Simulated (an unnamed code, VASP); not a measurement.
# Cross-check of SnS (puckered SnS, 1 layer) between VASP and the unnamed code, part 2 of 2

Aim: how closely do two programs agree when they are given the same cell, functional and k mesh? Of the first pair: The structure shown is the start of the unnamed-code relaxation below; VASP solves that cell, so the two are compared at the walk's first step.

VASP 6.6.1 and the unnamed code.

So far: Starting point; the unnamed code: relaxation, PBE; VASP: single point, PBE, start cell, pair 1.

### Step 3. VASP: single point, PBE, start cell, pair 1 (continued)

Level of this step: PBE; plane waves and PAW (Sn_d, S) (VASP).

Numbers of over 12 decimals in the logs are rounded to 6 here.

From OUTCAR (step 3):

```text
ion  position               nearest neighbor table
   1  0.060  0.000  0.425-   4 2.59   3 2.62   3 2.62
   2  0.560  0.500  0.575-   3 2.59   4 2.62   4 2.62
   3  0.440  0.500  0.431-   2 2.59   1 2.62   1 2.62
   4  0.940  0.000  0.569-   1 2.59   2 2.62   2 2.62

  LATTYP: Found a simple orthorhombic cell.
 ALAT       =     4.0800000000
 B/A-ratio  =     1.0539215686
 C/A-ratio  =     4.3229411765

 Subroutine GETGRP returns: Found  4 space group operations
 (whereof  2 operations were pure point group operations)

The static configuration has the point symmetry C_1h.
 The point group associated with its full space group is C_2v.

 Found     25 irreducible k-points:

   k-points           NKPTS =     25   k-points in BZ     NKDIM =     25   number of bands    NBANDS=     26

   dimension x,y,z NGX =    28 NGY =   28 NGZ =  120
   dimension x,y,z NGXF=    56 NGYF=   56 NGZF=  240

   ENCUT  =  400.0 eV  29.40 Ry    5.42 a.u.   7.01  6.65 28.76*2*pi/ulx,y,z

   NELECT =      40.0000    total number of electrons

 k-points in reciprocal lattice and weights: Automatic mesh
   0.00000000  0.00000000  0.00000000       0.016
   0.12500000  0.00000000  0.00000000       0.031
   0.25000000  0.00000000  0.00000000       0.031
   0.37500000  0.00000000  0.00000000       0.031
   0.50000000  0.00000000  0.00000000       0.016
   0.00000000  0.12500000  0.00000000       0.031
   0.12500000  0.12500000  0.00000000       0.062
   0.25000000  0.12500000  0.00000000       0.062
   0.37500000  0.12500000  0.00000000       0.062
[...]
0.37500000  0.50000000  0.00000000       0.031
   0.50000000  0.50000000  0.00000000       0.016

 dipolmoment           0.000000      0.000000     -0.000000 electrons x Angstroem

 average (electrostatic) potential at core
       1-107.9193       2-107.9193       3 -92.5559       4 -92.5559

 E-fermi :  -0.6221

 k-point     1 :       0.0000    0.0000    0.0000
  band No.  band energies     occupation
    ...
     16      -4.8163      2.00000
     17      -4.4117      2.00000
     18      -3.6475      2.00000
     19      -3.0459      2.00000
     20      -1.7491      2.00000
     21       0.5676      0.00000
     22       1.2570      0.00000
     23       2.2454      0.00000
     24       2.7126      0.00000
     25       3.5000      0.00000
    ...

 k-point     2 :       0.1250    0.0000    0.0000
  band No.  band energies     occupation
    ...
     16      -4.7293      2.00000
     17      -4.2041      2.00000
     18      -3.6176      2.00000
     19      -2.6816      2.00000
     20      -1.8365      2.00000
     21       0.6600      0.00000
     22       1.3806      0.00000
     23       1.8127      0.00000
     24       2.8185      0.00000
     25       3.0642      0.00000
    ...

 k-point     3 :       0.2500    0.0000    0.0000
  band No.  band energies     occupation
    ...
     16      -4.4857      2.00000
     17      -3.7872      2.00000
     18      -3.5670      2.00000
     19      -2.0444      2.00000
     20      -1.9575      2.00000
     21       0.8895      0.00000
     22       0.9399      0.00000
     23       1.4731      0.00000
     24       2.3100      0.00000
     25       3.0423      0.00000
    ...

  Total        2.7483882      2.3635617      1.2269769      0.0000000      0.0000000      0.0000000
  in kB       14.2305130     12.2379712      6.3530003      0.0000000      0.0000000      0.0000000
  external PRESSURE =      10.9404948 kB  Pullay stress =       0.0000000 kB

  energy-cutoff  :      400.00
  volume of cell :      309.43
      direct lattice vectors                 reciprocal lattice vectors
     4.300000000  0.000000000  0.000000000     0.232558140  0.000000000  0.000000000
     0.000000000  4.080000000  0.000000000     0.000000000  0.245098039  0.000000000
     0.000000000  0.000000000 17.637600000     0.000000000  0.000000000  0.056697056

 POSITION                                       TOTAL-FORCE (eV/Angst)
 -----------------------------------------------------------------------------------
      0.25800      0.00000      7.50000        -0.655114      0.000000     -0.500796
      2.40800      2.04000     10.13760        -0.655114      0.000000      0.500796
      1.89200      2.04000      7.60000         0.655114      0.000000      0.021475
      4.04200      0.00000     10.03760         0.655114      0.000000     -0.021475
 -----------------------------------------------------------------------------------
    total drift:                               -0.001517     -0.000000      0.000013

  FREE ENERGIE OF THE ION-ELECTRON SYSTEM (eV)
  ---------------------------------------------------
  free  energy   TOTEN  =       -17.3912690439 eV

  energy  without entropy=      -17.3912690143  energy(sigma->0) =      -17.39126903

 vacuum level on the upper side and lower side of the slab         3.352         3.352

 total charge
# of ion       s       p       d       tot
------------------------------------------
    1        1.357   0.774  10.005  12.136
    2        1.357   0.774  10.005  12.136
    3        1.354   2.356   0.000   3.710
    4        1.354   2.356   0.000   3.710
--------------------------------------------------
tot          5.422   6.259  20.011  31.692

[... 3 further parts left out ...]
```

### Step 4. Comparison

Known differences besides the potentials themselves: the cutoff is 420 eV in the unnamed code and 400 eV in VASP. Total energies have different zeros and are not compared.

Forces (eV/Å; atoms numbered as in POSCAR):

| atom | unnamed code x, y, z | VASP x, y, z |
| --- | --- | --- |
| Sn1 | -0.644, 0.000, -0.501 | -0.655, 0.000, -0.501 |
| Sn2 | -0.644, 0.000, 0.501 | -0.655, 0.000, 0.501 |
| S3 | 0.644, 0.000, 0.024 | 0.655, 0.000, 0.021 |
| S4 | 0.644, 0.000, -0.024 | 0.655, 0.000, -0.021 |

The forces differ by 6.2 meV/Å r.m.s., which is 1.5 % of the r.m.s. force of 0.430 eV/Å (both taken over all components). Where the cell holds vacuum, a pressure given here is an average over it and none of the material.

### Step 5. The unnamed code: relaxation, PBE

This run makes the geometry at which the two programs are then compared.

The structure compared here is the end of the unnamed-code relaxation.

This is the run of step 2 again, met here at its other cell.

### Step 6. VASP: single point, PBE, cell relaxed in part, pair 2

The same cell, functional, mesh and smearing now go to VASP, with its own data sets.

File INCAR:

```
SYSTEM = SnS
PREC = Accurate
ENCUT = 500
EDIFF = 1E-06
NELM = 120
ISMEAR = -1
SIGMA = 0.05
LREAL = .FALSE.
ALGO = Normal
GGA = PE
NBANDS = 26
LORBIT = 11
LWAVE = .FALSE.
LCHARG = .FALSE.
ISIF = 2
LDIPOL = .TRUE.
IDIPOL = 3
DIPOL = 0.5 0.5 0.5
LVHAR = .TRUE.
LASPH = .TRUE.
GGA_COMPAT = .FALSE.
EFERMI = MIDGAP
NELMDL = -8
```

File POSCAR:

```
SnS
1.0
    4.3363999330      0.0000000000      0.0000000000
    0.0000000000      4.0659302304      0.0000000000
    0.0000000000      0.0000000000     17.6376000000
Sn S
2 2
Direct
    0.0424601666      0.0000000000      0.4189396160
    0.5424604613      0.5000000000      0.5810603301
    0.4575394631      0.5000000000      0.4355403648
    0.9575399091      0.0000000000      0.5644596891
```

File KPOINTS:

```
Automatic mesh
0
Gamma
8 8 1
0 0 0
```

The projector-augmented-wave data sets are Sn_d and S (PBE family, release 64).

Launch:

```console
$ mpirun -np 1 vasp_std
```

The log of the run:

```text
[... set-up lines as in an earlier step ...]
 entering main loop
       N       E                     dE             d eps       ncg     rms          rms(c)
DAV:   1     0.317736393202E+03    0.31774E+03   -0.18001E+04  1476   0.134E+03
DAV:   2     0.222996522774E+02   -0.29544E+03   -0.28991E+03  1524   0.309E+02
DAV:   3    -0.168448808994E+02   -0.39145E+02   -0.38887E+02  1688   0.130E+02
DAV:   4    -0.183745888637E+02   -0.15297E+01   -0.15241E+01  1500   0.297E+01
[...]
DAV:  22    -0.175501090788E+02   -0.22725E-04   -0.20071E-06  1254   0.348E-03    0.158E-03
DAV:  23    -0.175501170594E+02   -0.79806E-05   -0.81374E-07  1136   0.231E-03    0.491E-04
DAV:  24    -0.175501175198E+02   -0.46041E-06   -0.41622E-08  1136   0.819E-04
   1 F= -.17550118E+02 E0= -.17550118E+02  d E =-.191519E-07
```

OUTCAR, selected parts (step 6):

```text
  Total       -0.0163101      0.0066183     -0.0305749      0.0000000      0.0000000      0.0000000
  in kB       -0.0840309      0.0340980     -0.1575239      0.0000000      0.0000000      0.0000000
  external PRESSURE =      -0.0691523 kB  Pullay stress =       0.0000000 kB

 POSITION                                       TOTAL-FORCE (eV/Angst)
 -----------------------------------------------------------------------------------
      0.18412      0.00000      7.38909        -0.010582      0.000000     -0.001015
      2.35233      2.03297     10.24851        -0.010582      0.000000      0.001015
      1.98407      2.03297      7.68189         0.010582      0.000000     -0.002580
      4.15228      0.00000      9.95571         0.010582      0.000000      0.002580
 -----------------------------------------------------------------------------------
    total drift:                                0.001469     -0.000000     -0.000057

  FREE ENERGIE OF THE ION-ELECTRON SYSTEM (eV)
  ---------------------------------------------------
  free  energy   TOTEN  =       -17.5501175198 eV

  energy  without entropy=      -17.5501175007  energy(sigma->0) =      -17.55011751

[... 1 part as in an earlier step ...]

[... 2 further parts left out ...]
[key lines of the parts left out:]
E-fermi :  -0.6056
```

### Step 7. Differences

What differs besides the data sets and the points named for the pairs above, as far as they apply: the cutoff is 420 eV in the unnamed code and 500 eV in VASP; the unnamed code's pressure holds a Pulay correction, VASP's none. Total energies have different zeros and are not compared.

Both answers:

| quantity | unnamed code | VASP | difference |
| --- | --- | --- | --- |
| pressure (GPa) | 0.00 | -0.01 | +0.01 |
| gap on the k mesh (eV) | 1.564 | 1.563 | +0.001 |

The largest component of a force difference here is 6 meV/Å. A gap on the mesh is an upper bound, since the band edges may lie between its points. Where the cell holds vacuum, a pressure given here is an average over it and none of the material.

### Step 8. Summary of results

```json
{"r.m.s. force difference (single point, PBE, start cell, pair 1)": "1.5 % of the r.m.s. force", "difference in gap on the k mesh (single point, PBE, cell relaxed in part, pair 2)": "0.0012 eV"}
```

What this shows: The r.m.s. force difference is 1.5 % of the r.m.s. force (single point, PBE, start cell, pair 1), within the 3 % picked in this series as the mark of a large difference. Such differences can come from data sets, numerical settings and the points named under the comparisons, not from the functional's error against experiment.

[Lines on the potential files, build, host, timing and source positions are cut from VASP's logs without a mark.]

[Logs are printed without paths, hosts, clocks, repeated set-up lines and the standing remarks that a program may print on its own settings, such as how far it seeks lower states.]

[Hosts, paths, dates, database ids (printed as entryN), source tags and the programs' standing remarks are cut or masked in the printed files.]

[VASP runs that did not converge can be left out without a line of their own.]
